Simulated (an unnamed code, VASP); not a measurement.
**SiSe2 in two plane-wave programs**

One calculation is typed for both programs; each brings its own data sets. How far apart do they land? The cell is taken from a series of runs on this material, whose earlier steps may have relaxed, scaled, displaced or heated it; both programs get it as it stands.

Method: plane waves, with VASP 6.6.1 beside it; PBE, in the unnamed code.

### 1. Set-up

The cell holds 3 atoms: 1 Si and 2 Se. Its edges and angles: a = 3.436 Å, b = 3.566 Å, c = 30.460 Å, α = 90.0°, β = 90.0°, γ = 118.8°. Vacuum lies along c.

As a file:

```cif
data_structure
_symmetry_space_group_name_H-M 'P 1'
_symmetry_Int_Tables_number 1
_cell_length_a 3.4359
_cell_length_b 3.5655
_cell_length_c 30.4600
_cell_angle_alpha 90.000
_cell_angle_beta 90.000
_cell_angle_gamma 118.805
_cell_volume 326.99
loop_
_atom_site_label
_atom_site_type_symbol
_atom_site_fract_x
_atom_site_fract_y
_atom_site_fract_z
_atom_site_occupancy
Si1 Si 0.33220 0.66440 0.32830 1
Se2 Se 0.66723 0.33446 0.38042 1
Se3 Se 0.66723 0.33446 0.27618 1
```

### 2. The unnamed code: zone-centre phonons, PBE

The unnamed code runs on its PAW soft_1 files.

Second derivatives magnify differences that forces hide, and they need a tight electronic threshold.

Input file input.yaml:

```yaml
crystal:
  lattice:
    - [3.4359137026, 0.0, 0.0]
    - [-1.7179568513, 3.1243679792, 0.0]
    - [0.0, 0.0, 30.46]
  atoms:
    - { symbol: Si, position: [0.332201685, 0.6644033699, 0.3282994091] }
    - { symbol: Se, position: [0.6672324909, 0.3344649817, 0.3804230669] }
    - { symbol: Se, position: [0.6672324909, 0.3344649817, 0.2761757513] }
  periodic: [true, true, false]
kpoints:
  mp_grid: { grid: [15, 15, 1] }
hamiltonian:
  xc: pbe
  pseudopotentials: { kind: paw, paw: { folder: soft_1 } }
scf:
  occupations: { method: methfessel_paxton, width: 0.2 }
output:
  eigenvalues: true
phonons:
  method: dfpt
```

On the command line:

```bash
> dft run input.yaml --threads 4 --pin off --max-ram 16384MiB --backend cpu --events-out ev --progress --plain --runs-dir out
```

Numbers of over 12 decimals in the logs are rounded to 6 here.

Log:

```text
Warning: crystal.symmetry: narrowed to the stabiliser of the run's FFT grids — unitary ops 4 → 2. A phonons.method: dfpt run fills in the rows of the dynamical matrix that it does not solve by its symmetry operations, which is exact only for operations that map its FFT grids onto themselves: filled in by any other, the frequencies could depend on the order in which like atoms are typed, or, by more than the grids' own error, on where the crystal sits among the grids' points. Excluded: 2 operations. The run can therefore solve more perturbations, solve them on more k-points, or both, and cost more. [rest of the remark cut]
Engine: dft, aarch64-unknown-linux-gnu
Pseudopotentials: kind: paw
Pseudopotential: Si, paw, valence charge 4, recommended cutoff 420 eV (normal), soft_1/Si.paw
Pseudopotential: Se, paw, valence charge 16, recommended cutoff 420 eV (normal), soft_1/Se.paw
Functional definition: PBE
  parameter kappa = 0.804
  parameter beta = 0.066725
  exchange = pbe_x(kappa = kappa, mu = beta*pi^2/3)
  correlation = pbe_c(beta = beta)
Crystal: 3 atoms, lattice volume = 326.990 Å³
Basis set: ecut = 420 eV, 6303 PW (Γ), exchange–correlation on 48×48×432 points (8 copies of the dense FFT grid, shifted against one another)
Bands: 22, of which v1, the nominal top of the filled ones, is band 18 counted from 1 (17 counted from 0)
Symmetry: 4 space group operations
k-points: 64 of 225 (irreducible under 2 space group operations, time reversal used)
Non-local potential: Si, projectors of the file, l = 0: 2, l = 1: 2, l = 2: 1
Non-local potential: Se, projectors of the file, l = 0: 2, l = 1: 2, l = 2: 3, l = 3: 1
PAW form: soft (Blöchl's): semilocal exchange-correlation on the pseudo side does not see the compensation charge
PAW one-centre angular grid: Si, 110 points (default); XC on 64 Gauss nodes
PAW one-centre angular grid: Se, 590 points (default); XC on 64 Gauss nodes
Initial density: superposition of atomic densities (neutral atoms: chi_scale 0, normalization atom)
Initial wavefunctions: pseudopotential atomic-orbital guess
Functional: x = pbe(κ = 0.804, μ = 0.219515), c = pbe(β = 0.066725)
iter 1 solved again at ethr=1.96e-3 eV; its pass at ethr=3.10e-3 eV (dr2=7.06e-1 eV) is discarded
SCF iter   1: F=—  HF=-11573.875259 eV  |F-HF|=—  |Δ(HF+E_count)|=         —  Δρ=1.39e-2  dr2=7.13e-1  ethr=1.96e-3  ⟨swp⟩=1.1  Hψ=11681  notcnv=0
preconditioner: auto → LDOS  [metal: Δε(μ)=0.030 eV  Ē_g=9.200 eV  σ=0.200 eV  W_gap=0.13  n_scr=18 (ndim 8)  ℏωp=8.2 eV  f_vac=0.763  D(μ)=1.10/eV (n_scr^D=6)  β→1.0]
SCF iter   2: F=—  HF=-11573.728327 eV  |F-HF|=—  |Δ(HF+E_count)|=   1.47e-1  S|Δr|=    0.00e0  Δρ=4.01e-3  dr2=7.65e-2  ethr=1.96e-3  ⟨swp⟩=3.2  Hψ=2675  notcnv=0
SCF iter   3: F=—  HF=-11573.710960 eV  |F-HF|=—  |Δ(HF+E_count)|=   1.74e-2  S|Δr|=    0.00e0  Δρ=1.46e-3  dr2=2.06e-2  ethr=2.12e-4  ⟨swp⟩=3.9  Hψ=3960  notcnv=0
SCF iter   4: F=—  HF=-11573.704675 eV  |F-HF|=—  |Δ(HF+E_count)|=   6.29e-3  S|Δr|=    0.00e0  Δρ=2.92e-4  dr2=4.42e-4  ethr=5.73e-5  ⟨swp⟩=3.4  Hψ=2698  notcnv=0
SCF iter   5: F=—  HF=-11573.704645 eV  |F-HF|=—  |Δ(HF+E_count)|=   2.94e-5  S|Δr|=    0.00e0  Δρ=7.63e-5  dr2=2.68e-5  ethr=1.23e-6  ⟨swp⟩=2.8  Hψ=2845  notcnv=0
SCF iter   6: F=—  HF=-11573.704660 eV  |F-HF|=—  |Δ(HF+E_count)|=   1.46e-5  S|Δr|=    0.00e0  Δρ=2.87e-5  dr2=3.83e-6  ethr=7.44e-8  ⟨swp⟩=3.0  Hψ=3013  notcnv=0
SCF iter   7: F=—  HF=-11573.704661 eV  |F-HF|=—  |Δ(HF+E_count)|=   8.04e-7  S|Δr|=    0.00e0  Δρ=4.85e-6  dr2=7.50e-8  ethr=1.06e-8  ⟨swp⟩=3.0  Hψ=3154  notcnv=0
SCF iter   8: F=—  HF=-11573.704694 eV  |F-HF|=—  |Δ(HF+E_count)|=   3.33e-5  S|Δr|=    0.00e0  Δρ=1.01e-6  dr2=3.26e-9  ethr=2.08e-10  ⟨swp⟩=3.0  Hψ=3003  notcnv=0
SCF iter   9: F=—  HF=-11573.704694 eV  |F-HF|=—  |Δ(HF+E_count)|=   1.52e-8  S|Δr|=    0.00e0  Δρ=1.33e-7  dr2=5.10e-11  ethr=9.06e-12  ⟨swp⟩=3.1  Hψ=2395  notcnv=0
SCF iter  10: F=-11573.704694 eV  HF=-11573.704694 eV  |F-HF|=9.46e-11  |Δ(HF+E_count)|=   1.25e-9  S|Δr|=    0.00e0  Δρ=3.07e-8  dr2=3.72e-12  ethr=1.00e-12  ⟨swp⟩=14.7  Hψ=10855  notcnv=0
SCF 1 converged in 10 iterations: F = -11573.704694 eV  dr2 = 3.72e-12
  greatest PAW one-centre occupation: 1.000 electrons in one spin orbital (limit 2), on the Se atom at site 2 (counted from 0), in its partial waves of l = 2
DFPT response loops at Γ: preconditioner auto → none (partly filled bands, converged f_vac=0.766); β = 0.50; Broyden in place of MSR1
SCF converged after 10 iterations
Stability not checked: this state was not tested for a lower state beside it, because cold or Methfessel-Paxton smearing, or corrected tetrahedra, fill the levels in a way that the test cannot read (fill_not_monotonic; see scf.lower_state_search)
Free energy (F): -11573.704694 eV
Harris-Foulkes:  -11573.704694 eV  (|F-HF|=9.46e-11)
Internal energy: -11573.706137 eV  (E = F + TS)
E sigma→0 (E₀):  -11573.705055 eV
Entropy (-TS):   0.001443 eV (0.481 meV/atom)
Fermi energy:    -5.393117 eV
Step filling:    the computed levels leave a gap of 0.0166 eV = 0.1 smearing widths at the electron count; against every level under it full and every level over it empty, smearing changes F+E_penalty+E_count by -0.838 meV and its σ→0 estimate by -1.199 meV
--- Per-component energies (eV) ---
  E_band       = -1238.536428
  E_kinetic    = 260.631664
  E_local      = -68954.191393  (includes V_loc(G=0)·N_el)
  E_nonlocal   = -687.605113
  E_hartree    = 34373.909500
  E_xc         = -225.452094
  E_vxc        = -226.967239  (∫ρ·V_xc dr)
  E_paw        = -4771.434119  (= ΣΔE_a)
  E_vpaw       = -378.222660  (= ΣTr[D̂ρ^β])
  E_aug_tail   = -0.000743  (compensation charges beyond the density's cutoff)
  E_ewald      = 28430.436161
  E_smearing   = 0.001443  (= −TS)
  E_closure    = 0.000000  (closes the sum)
  Σ components = -11573.704694   (vs F -11573.704694, Δ=0.00e0)
--- Band table (eV; the first three rows and the last of 64) ---
  k-point 0: bands = [... 14 lower, -6.6285, -6.3454, -5.2295, -4.9513, -4.6457, -2.3058, -1.7821, -1.5399]
  k-point 1: bands = [... 14 lower, -7.2267, -6.4426, -5.6036, -5.0085, -4.1649, -2.4075, -1.6514, -1.2404]
  k-point 2: bands = [... 14 lower, -7.5548, -6.6902, -6.3604, -5.1629, -3.6736, -2.4965, -1.3257, -0.7203]
  k-point 63: bands = [... 14 lower, -9.8538, -9.4947, -7.4069, -6.0030, -4.5354, -2.4909, -1.2299, -0.5049]
--- Phonons (Γ-DFPT): 9 representative perturbations + reference, on 64 of 225 k-points (Σ response iterations 35) ---
  ASR residual: 3.025e-5 → 0.000e0 eV/Å²; symmetrization residual: 1.948e-6 eV/Å²
  The last average, over the group as it would stand without the narrowing to the FFT grids, took up to 2.053e-6 eV/Å² of the zone centre's force constants
  ASR residual per site (eV/Å²): 3.01e-5 2.93e-5 3.02e-5
  Γ frequencies (cm⁻¹): -124.86 -113.69 0.00 0.00 0.00 157.80 199.02 226.44 349.74
  non-analytic LO–TO correction: not included (Born effective charges unavailable; polar crystals: no LO–TO splitting at Γ)
```

Wall time 2.1 min (4 threads of Arm Neoverse V1, shared host); peak memory 1.8 GiB.

(Continued in part 2 of 2.)

[Lines on the potential files, build, host, timing and source positions are cut from VASP's logs without a mark.]

[Logs are printed without paths, hosts, clocks, repeated set-up lines and the standing remarks that a program may print on its own settings, such as how far it seeks lower states.]

[Hosts, paths, dates, database ids (printed as entryN), source tags and the programs' standing remarks are cut or masked in the printed files.]

[VASP runs that did not converge can be left out without a line of their own.]
